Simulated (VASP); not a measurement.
Level of theory: r2SCAN meta-GGA, VASP's PBE PAW potentials (set 64) (plane waves; VASP 6.6.1).

A VASP calculation is set up with these files.

**INCAR**
```
! general
SYSTEM =Ba
PREC   =Accurate
ENCUT  =480
LREAL  =.FALSE.   ! projection in real space or not
LASPH  =.TRUE.

! electronic loop
EDIFF  =1E-7   ! SCF stop (eV)
NELM   =100   ! most electronic steps
ALGO   =Normal
LMAXMIX=4   ! l cut-off of mixed one-centre charges
LMIXTAU=.TRUE.

! smearing
ISMEAR =1   ! Methfessel-Paxton
SIGMA  =0.1   ! width (eV)

! functional
METAGGA=R2SCAN

! ions
IBRION =2   ! conjugate gradients
NSW    =40
ISIF   =3   ! ions, shape and volume
EDIFFG =-0.01   ! ionic stop
PSTRESS=150

! output
LWAVE  =.FALSE.
LCHARG =.FALSE.
```

**POSCAR**
```
Ba
1
   -2.5399915396     2.5399915396     2.5399915396
    2.5399915396    -2.5399915396     2.5399915396
    2.5399915396     2.5399915396    -2.5399915396
Ba
1
Direct
  0.0000000000   0.0000000000   0.0000000000
```

### KPOINTS
```
Automatic mesh
0
Gamma
10 10 10
0 0 0
```

POTCAR, in this order: Ba_sv (PBE.64 set). Program: vasp_std.

Output of the run:

**OSZICAR**
```
...
       N       E                     dE             d eps       ncg     rms          rms(c)
DAV:   1    -0.976702290278E+02   -0.71239E+02   -0.24755E+03   846   0.460E+02    0.599E+01
DAV:   2    -0.370309753928E+02    0.60639E+02   -0.60143E+01   882   0.694E+01    0.202E+01
DAV:   3    -0.235180092889E+02    0.13513E+02   -0.44796E+01  1160   0.531E+01    0.120E+01
DAV:   4    -0.228573258094E+02    0.66068E+00   -0.20364E+00  1275   0.114E+01    0.507E+00
DAV:   5    -0.236161562174E+02   -0.75883E+00   -0.75833E-01  1038   0.731E+00    0.771E-01
DAV:   6    -0.237634115272E+02   -0.14726E+00   -0.14787E-01   939   0.397E+00    0.541E-01
DAV:   7    -0.237378605447E+02    0.25551E-01   -0.11032E-02  1127   0.814E-01    0.715E-01
DAV:   8    -0.238002302877E+02   -0.62370E-01   -0.50683E-02   907   0.212E+00    0.468E-01
DAV:   9    -0.238085067282E+02   -0.82764E-02   -0.67238E-03  1035   0.782E-01    0.381E-01
DAV:  10    -0.238143525282E+02   -0.58458E-02   -0.21482E-03  1001   0.678E-01    0.273E-01
DAV:  11    -0.238137761752E+02    0.57635E-03   -0.21980E-03   933   0.527E-01    0.103E-01
DAV:  12    -0.238141141464E+02   -0.33797E-03   -0.63112E-04  1064   0.301E-01    0.173E-02
DAV:  13    -0.238141448013E+02   -0.30655E-04   -0.70612E-05   991   0.834E-02    0.453E-02
DAV:  14    -0.238141296519E+02    0.15149E-04   -0.25449E-05  1061   0.637E-02    0.663E-02
DAV:  15    -0.238141627314E+02   -0.33080E-04   -0.36925E-05   889   0.614E-02    0.437E-02
DAV:  16    -0.238141599542E+02    0.27772E-05   -0.40797E-05   897   0.921E-02    0.892E-03
DAV:  17    -0.238141582144E+02    0.17398E-05   -0.29212E-06   889   0.230E-02    0.364E-03
DAV:  18    -0.238141590776E+02   -0.86321E-06   -0.48403E-07   884   0.783E-03    0.244E-03
DAV:  19    -0.238141592796E+02   -0.20197E-06   -0.38804E-07   868   0.806E-03    0.380E-04
DAV:  20    -0.238141593212E+02   -0.41606E-07   -0.19566E-08   436   0.211E-03
   2 F= -.21678002E+02 E0= -.21677408E+02  d E =-.138336E+01
       N       E                     dE             d eps       ncg     rms          rms(c)
DAV:   1    -0.307306503532E+02   -0.69165E+01   -0.21109E+02   846   0.113E+02    0.143E+01
DAV:   2    -0.273580301634E+02    0.33726E+01   -0.20138E+01  1138   0.356E+01    0.776E+00
DAV:   3    -0.245953204680E+02    0.27627E+01   -0.97798E+00   877   0.216E+01    0.296E+00
DAV:   4    -0.254388239028E+02   -0.84350E+00   -0.34992E-01  1081   0.492E+00    0.219E+00
DAV:   5    -0.252952972904E+02    0.14353E+00   -0.94485E-02   904   0.306E+00    0.131E+00
DAV:   6    -0.255137377441E+02   -0.21844E+00   -0.24610E-01   877   0.517E+00    0.735E-01
DAV:   7    -0.255419075601E+02   -0.28170E-01   -0.61065E-02   996   0.281E+00    0.191E-01
DAV:   8    -0.255415656534E+02    0.34191E-03   -0.61843E-04   991   0.272E-01    0.201E-01
DAV:   9    -0.255409673749E+02    0.59828E-03   -0.28139E-03   871   0.101E+00    0.569E-02
DAV:  10    -0.255419340101E+02   -0.96664E-03   -0.56276E-04   865   0.327E-01    0.256E-02
DAV:  11    -0.255419092327E+02    0.24777E-04   -0.83008E-05   869   0.139E-01    0.187E-02
DAV:  12    -0.255419555515E+02   -0.46319E-04   -0.23768E-05   853   0.883E-02    0.103E-02
DAV:  13    -0.255419656672E+02   -0.10116E-04   -0.58632E-06   892   0.406E-02    0.316E-03
DAV:  14    -0.255419673358E+02   -0.16685E-05   -0.13425E-06   898   0.193E-02    0.137E-03
DAV:  15    -0.255419683194E+02   -0.98368E-06   -0.18926E-07   841   0.707E-03    0.742E-04
DAV:  16    -0.255419684059E+02   -0.86407E-07   -0.21620E-08   426   0.257E-03
   3 F= -.22379745E+02 E0= -.22379015E+02  d E =-.208510E+01
       N       E                     dE             d eps       ncg     rms          rms(c)
DAV:   1    -0.255007021962E+02    0.41266E-01   -0.62205E-01   856   0.661E+00    0.753E-01
DAV:   2    -0.254859609411E+02    0.14741E-01   -0.36492E-02   861   0.176E+00    0.311E-01
DAV:   3    -0.254837446309E+02    0.22163E-02   -0.15417E-02   951   0.969E-01    0.986E-02
DAV:   4    -0.254847432396E+02   -0.99861E-03   -0.12859E-03   861   0.380E-01    0.679E-02
DAV:   5    -0.254844768312E+02    0.26641E-03   -0.82678E-04   909   0.297E-01    0.282E-02
DAV:   6    -0.254848619389E+02   -0.38511E-03   -0.28066E-04   896   0.166E-01    0.120E-02
DAV:   7    -0.254849195638E+02   -0.57625E-04   -0.52502E-05  1249   0.651E-02    0.637E-03
DAV:   8    -0.254849247159E+02   -0.51521E-05   -0.22455E-06   915   0.186E-02    0.405E-03
DAV:   9    -0.254849288900E+02   -0.41740E-05   -0.36920E-06   880   0.246E-02    0.195E-03
DAV:  10    -0.254849296625E+02   -0.77252E-06   -0.57160E-07   968   0.799E-03    0.328E-04
DAV:  11    -0.254849295729E+02    0.89607E-07   -0.21818E-08   434   0.220E-03
   4 F= -.22382905E+02 E0= -.22382325E+02  d E =-.208826E+01
       N       E                     dE             d eps       ncg     rms          rms(c)
DAV:   1    -0.254474700448E+02    0.37460E-01   -0.39590E-01   856   0.528E+00    0.607E-01
DAV:   2    -0.254380679626E+02    0.94021E-02   -0.23321E-02   862   0.141E+00    0.248E-01
DAV:   3    -0.254366911863E+02    0.13768E-02   -0.96800E-03   949   0.769E-01    0.806E-02
DAV:   4    -0.254373409184E+02   -0.64973E-03   -0.79411E-04   861   0.299E-01    0.564E-02
DAV:   5    -0.254371535815E+02    0.18734E-03   -0.52633E-04   908   0.237E-01    0.232E-02
DAV:   6    -0.254374226032E+02   -0.26902E-03   -0.19706E-04   896   0.139E-01    0.955E-03
DAV:   7    -0.254374609574E+02   -0.38354E-04   -0.34403E-05  1261   0.523E-02    0.531E-03
DAV:   8    -0.254374642683E+02   -0.33109E-05   -0.11921E-06   897   0.141E-02    0.330E-03
DAV:   9    -0.254374672133E+02   -0.29450E-05   -0.24590E-06   879   0.199E-02    0.145E-03
DAV:  10    -0.254374676823E+02   -0.46901E-06   -0.33795E-07   909   0.615E-03    0.260E-04
DAV:  11    -0.254374676082E+02    0.74093E-07   -0.14747E-08   426   0.186E-03
   5 F= -.22382726E+02 E0= -.22382091E+02  d E =-.208808E+01
       N       E                     dE             d eps       ncg     rms          rms(c)
DAV:   1    -0.254811014921E+02   -0.43634E-01   -0.24373E-01   847   0.413E+00    0.471E-01
DAV:   2    -0.254754255791E+02    0.56759E-02   -0.14878E-02   863   0.112E+00    0.195E-01
DAV:   3    -0.254745948202E+02    0.83076E-03   -0.62339E-03   951   0.612E-01    0.619E-02
DAV:   4    -0.254749982744E+02   -0.40345E-03   -0.45831E-04   864   0.227E-01    0.439E-02
DAV:   5    -0.254748654229E+02    0.13285E-03   -0.28049E-04   915   0.176E-01    0.177E-02
DAV:   6    -0.254750105735E+02   -0.14515E-03   -0.11012E-04   896   0.105E-01    0.739E-03
DAV:   7    -0.254750312044E+02   -0.20631E-04   -0.21974E-05  1286   0.413E-02    0.402E-03
DAV:   8    -0.254750314514E+02   -0.24699E-06   -0.73498E-07   895   0.111E-02    0.261E-03
DAV:   9    -0.254750323640E+02   -0.91257E-06   -0.12212E-06   887   0.144E-02    0.947E-04
DAV:  10    -0.254750322684E+02    0.95608E-07   -0.20232E-07   816   0.470E-03
   6 F= -.22383076E+02 E0= -.22382505E+02  d E =-.349816E-03
       N       E                     dE             d eps       ncg     rms          rms(c)
DAV:   1    -0.254655632951E+02    0.94691E-02   -0.17422E-02   856   0.112E+00    0.126E-01
DAV:   2    -0.254651507967E+02    0.41250E-03   -0.10431E-03   862   0.300E-01    0.517E-02
DAV:   3    -0.254650888621E+02    0.61935E-04   -0.43474E-04   951   0.163E-01    0.166E-02
DAV:   4    -0.254651198288E+02   -0.30967E-04   -0.33368E-05   862   0.614E-02    0.117E-02
DAV:   5    -0.254651150211E+02    0.48078E-05   -0.20730E-05   915   0.475E-02    0.469E-03
DAV:   6    -0.254651272868E+02   -0.12266E-04   -0.79378E-06   896   0.282E-02    0.196E-03
DAV:   7    -0.254651292535E+02   -0.19666E-05   -0.14936E-06  1285   0.108E-02    0.109E-03
DAV:   8    -0.254651295981E+02   -0.34467E-06   -0.43701E-08   426   0.294E-03    0.651E-04
DAV:   9    -0.254651298092E+02   -0.21108E-06   -0.82072E-08   441   0.382E-03    0.220E-04
DAV:  10    -0.254651298832E+02   -0.74009E-07   -0.15862E-08   426   0.155E-03
   7 F= -.22383132E+02 E0= -.22382559E+02  d E =-.406008E-03
```

**OUTCAR**
```
------------------------ aborting loop because EDIFF is reached ----------------------------------------
  FORCE on cell =-STRESS in cart. coord.  units (eV):
  Direction    XX          YY          ZZ          XY          YZ          ZX
  --------------------------------------------------------------------------------------
  Total        3.0800308      3.0800308      3.0800308      0.0000000      0.0000000     -0.0000000
  in kB      149.9042623    149.9042623    149.9042623      0.0000000      0.0000000     -0.0000000
  external PRESSURE =      -0.0957377 kB  Pullay stress =     150.0000000 kB
  volume of cell :       32.92
      direct lattice vectors                 reciprocal lattice vectors
    -2.018973203  2.018973203  2.018973203     0.000000000  0.247650637  0.247650637
     2.018973203 -2.018973203  2.018973203     0.247650637  0.000000000  0.247650637
     2.018973203  2.018973203 -2.018973203     0.247650637  0.247650637  0.000000000
 POSITION                                       TOTAL-FORCE (eV/Angst)
 -----------------------------------------------------------------------------------
      0.00000     -0.00000      0.00000         0.000000     -0.000000      0.000000
 -----------------------------------------------------------------------------------
    total drift:                               -0.000000      0.000000      0.000000
  FREE ENERGIE OF THE ION-ELECTRON SYSTEM (eV)
  ---------------------------------------------------
  free  energy   TOTEN  =       -25.4651298832 eV

  energy  without entropy=      -25.4634112465  energy(sigma->0) =      -25.46455700
  enthalpy is  TOTEN    =       -22.3831320282 eV   P V=        3.0819978551

 reached required accuracy - stopping structural energy minimisation
```
(Selected blocks of OUTCAR.)

CONTCAR:
```
Ba
   1.00000000000000
    -2.0189732027423246    2.0189732027423246    2.0189732027423246
     2.0189732027423246   -2.0189732027423246    2.0189732027423246
     2.0189732027423246    2.0189732027423246   -2.0189732027423246
  Ba
     1
Direct
     0.0000000000000000    0.0000000000000000    0.0000000000000000
```

Energy and stress use the plane-wave basis of the starting cell.

The compound is Ba in the bcc structure. This run relaxes it under an external pressure of 15 GPa, where bcc is a hypothetical phase: real barium changes to other structures at lower pressure. Symmetry was kept, so distortions that lower it aren't found.
